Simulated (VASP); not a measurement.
# MgS (I4/mmm) in VASP: a series of runs, part 2 of 2

VASP 6.6.1. Earlier steps stand in the parts before.

## Step 3: Single point, r2SCAN

This run uses another cell than the first one, of 17.75 Å³/atom.

File INCAR:

```
PREC     = Accurate       # precision mode
ENCUT    = 520            # plane-wave cutoff, eV
EDIFF    = 1E-6           # SCF threshold, eV
ISMEAR   = 0              # smearing method
SIGMA    = 0.01           # smearing width, eV
LREAL    = False          # projectors in reciprocal space
LASPH    = True           # aspherical terms in the spheres
NELM     = 60             # most SCF steps
ALGO     = Normal         # electronic algorithm
ISIF     = 2              # what is computed and relaxed
LWAVE    = False          # write WAVECAR
LCHARG   = False          # write CHGCAR
METAGGA  = R2SCAN         # meta-GGA
LMIXTAU  = True         
NBANDS   = 16             # bands
```

File KPOINTS:

```
regular mesh
0
Gamma
  6 6 4
```

File POSCAR:

```
MgS
1.0
    3.6770000000      0.0000000000      0.0000000000
    0.0000000000      3.6770000000      0.0000000000
    0.0000000000      0.0000000000      5.2509557118
S Mg
2 2
Direct
    0.0000000000      0.0000000000      0.0000000000
    0.5000000000      0.5000000000      0.5000000000
    0.5000000000      0.5000000000      0.0000000000
    0.0000000000      0.0000000000      0.5000000000
```

Potentials or basis: VASP PAW PBE potentials, release 64 (S, Mg).

The run is started by

```bash
cat potpaw_PBE.64/S/POTCAR potpaw_PBE.64/Mg/POTCAR > POTCAR
mpirun -np 1 vasp_std > vasp.out
```

OUTCAR:

```text
PREC = Accurate
   ENCUT = 520
   EDIFF = 1E-6
   ISMEAR = 0
   LREAL = False
   LASPH = True
   NELM = 60
   ISIF = 2
   METAGGA = R2SCAN

 ion  position               nearest neighbor table
   1  0.000  0.000  0.000-   3 2.60   3 2.60   3 2.60   3 2.60   4 2.63   4 2.63
   2  0.500  0.500  0.500-   4 2.60   4 2.60   4 2.60   4 2.60   3 2.63   3 2.63
   3  0.500  0.500  0.000-   1 2.60   1 2.60   1 2.60   1 2.60   2 2.63   2 2.63
   4  0.000  0.000  0.500-   2 2.60   2 2.60   2 2.60   2 2.60   1 2.63   1 2.63

  LATTYP: Found a simple tetragonal cell.
 ALAT       =     3.6770000000
 C/A-ratio  =     1.4280543138

  Lattice vectors:

 A1 = (   3.6770000000,   0.0000000000,   0.0000000000)
 A2 = (   0.0000000000,   3.6770000000,   0.0000000000)
 A3 = (   0.0000000000,   0.0000000000,   5.2509557118)

Analysis of symmetry for initial positions (statically):
=====================================================================
 Subroutine PRICEL returns following result:

  LATTYP: Found a body centered tetragonal cell.
 ALAT       =     3.6770000000
 C/A-ratio  =     1.4280543138

  Lattice vectors:

 A1 = (   1.8385000000,  -1.8385000000,  -2.6254778559)
 A2 = (  -1.8385000000,   1.8385000000,  -2.6254778559)
 A3 = (   1.8385000000,   1.8385000000,   2.6254778559)

   2 primitive cells build up your supercell.

 Routine SETGRP: Setting up the symmetry group for a
 simple tetragonal supercell.

 Subroutine GETGRP returns: Found 16 space group operations
 (whereof 16 operations were pure point group operations)
 out of a pool of 16 trial point group operations.

The static configuration has the point symmetry D_4h.

Analysis of symmetry for dynamics (positions and initial velocities):
=====================================================================
 Subroutine PRICEL returns following result:
[... 133 lines left out ...]
   EMIN   =  10.00;   EMAX   =-10.00  energy-range for DOS
   EFERMI =   0.00;   METHOD = LEGACY
   ISMEAR =     0;   SIGMA  =   0.01  broadening in eV -4-tet -1-fermi 0-gaus
   EFERMI_NEDOS =   21; number of points for ismear=-14 and -15
   IALGO  =     38    algorithm
   IMIX   =      4    mixing-type and parameters
     AMIX     =   0.40;   BMIX     =  1.00
     AMIX_MAG =   1.60;   BMIX_MAG =  1.00
  volume/ion in A,a.u.               =      17.75       119.77
  Fermi-wavevector in a.u.,A,eV,Ry     =   0.996261  1.882660 13.504261  0.992535
  Thomas-Fermi vector in A             =   2.128337
   LORBIT       =      0    0 simple, 1 ext, 2 COOP (PROOUT), +10 PAW based schemes
   METAGGA = R2SCAN    functional components
   LHFCALC =     F    Hartree Fock is set to
   AEXX    =    0.0000 exact exchange contribution
   IVDW    =     0    specifies the selected vdW correction
   LEPSILON=     F    determine dielectric tensor
   LRPA    =     F    only Hartree local field effects (RPA)
 non-spin polarized calculation
 Gauss-broadening in eV      SIGMA  =   0.01
  energy-cutoff  :      520.00
  volume of cell :       70.99
 maximum number of plane-waves:      1932
 NGX is ok and might be reduce to    28
   NGX = 13   NGY = 13   NGZ = 19

 number of electron      16.0000007 magnetization

 Free energy of the ion-electron system (eV)
  ---------------------------------------------------
  ext. energy  EPLUGINS =         0.00000000
  ---------------------------------------------------
  free energy    TOTEN  =       -31.01600845 eV

  energy without entropy =      -31.01600845  energy(sigma->0) =      -31.01600845

 E-fermi :   3.5159     XC(G=0): -10.0548

 val. band max:        3.4511804971   @ k =   0.0000   0.0000   0.0000
 cond. band min:       6.8225630552   @ k =   0.5000   0.5000   0.0000
 fundamental gap:      3.3713825581
 Fermi energy:         3.5158893544

 k-point     1 :       0.0000    0.0000    0.0000
  band No.  band energies     occupation
      1      -9.7137      2.00000
      2      -8.0476      2.00000
      3      -0.8121      2.00000
      4       1.7425      2.00000
      5       1.7425      2.00000
      6       3.4095      2.00000
[... 433 lines left out ...]
      3      -1.4105      2.00000
      4      -1.4105      2.00000
      5       2.7983      2.00000
      6       2.7983      2.00000
[... 8 lines left out ...]
     15      14.5673      0.00000
     16      14.5673      0.00000

 [... further k-points ...]
[... 5 lines left out ...]
  --------------------------------------------------------------------------------------
  -------------------------------------------------------------------------------------
  Total       -0.3273356     -0.3273356     -0.7667476      0.0000000      0.0000000      0.0000000
  in kB       -7.3871717     -7.3871717    -17.3036368      0.0000000      0.0000000      0.0000000
  external PRESSURE =     -10.6926601 kB  Pullay stress =       0.0000000 kB

 VOLUME and BASIS-vectors are now :
 -----------------------------------------------------------------------------
  energy-cutoff  :      520.00
  volume of cell :       70.99
      direct lattice vectors                 reciprocal lattice vectors
     3.677000000  0.000000000  0.000000000     0.271960838  0.000000000  0.000000000
     0.000000000  3.677000000  0.000000000     0.000000000  0.271960838  0.000000000
     0.000000000  0.000000000  5.250955712     0.000000000  0.000000000  0.190441522

 POSITION                                       TOTAL-FORCE (eV/Angst)
 -----------------------------------------------------------------------------------
      0.00000      0.00000      0.00000        -0.000000     -0.000000      0.000000
      1.83850      1.83850      2.62548         0.000000      0.000000     -0.000000
      1.83850      1.83850      0.00000        -0.000000     -0.000000      0.000000
      0.00000      0.00000      2.62548        -0.000000     -0.000000      0.000000
 -----------------------------------------------------------------------------------
    total drift:                               -0.000000      0.000000      0.000000

  FREE ENERGIE OF THE ION-ELECTRON SYSTEM (eV)
  ---------------------------------------------------
  free  energy   TOTEN  =       -31.0160084468 eV

  energy  without entropy=      -31.0160084468  energy(sigma->0) =      -31.01600845
```

Run time: 2.2 min. Hardware: 1 thread of AMD EPYC 7R13, shared host; peak memory 0.19 GiB.

Results:

```
Free energy            : -31.0160 eV
Pressure               : -1.1 GPa
Band gap on the k mesh : 3.37 eV
```

Levels at points of the mesh, in eV from the valence-band top:
| k point | band 5 | band 6 | band 7 | band 8 | band 9 | band 10 | band 11 | band 12 |
| --- | --- | --- | --- | --- | --- | --- | --- | --- |
| (0.00, 0.00, 0.00) | -1.71 | -0.04 | -0.04 | 0.00 | 3.43 | 4.52 | 4.94 | 8.44 |
| (0.50, 0.00, 0.00) | -2.35 | -2.35 | -0.66 | -0.66 | 6.33 | 6.33 | 8.34 | 8.34 |
| (0.50, 0.50, 0.00) | -1.80 | -1.80 | -1.71 | -1.71 | 3.37 | 3.37 | 4.91 | 4.91 |
| (0.00, 0.00, 0.50) | -1.00 | -1.00 | -1.00 | -1.00 | 5.64 | 5.64 | 6.18 | 6.18 |
| (0.50, 0.00, 0.50) | -0.65 | -0.65 | -0.62 | -0.62 | 5.17 | 5.17 | 7.41 | 7.41 |
| (0.50, 0.50, 0.50) | -3.29 | -3.29 | -2.31 | -2.31 | 5.79 | 5.79 | 8.54 | 8.54 |

Caveat: the PAW data sets were made with another functional, which shifts forces and pressure a little.
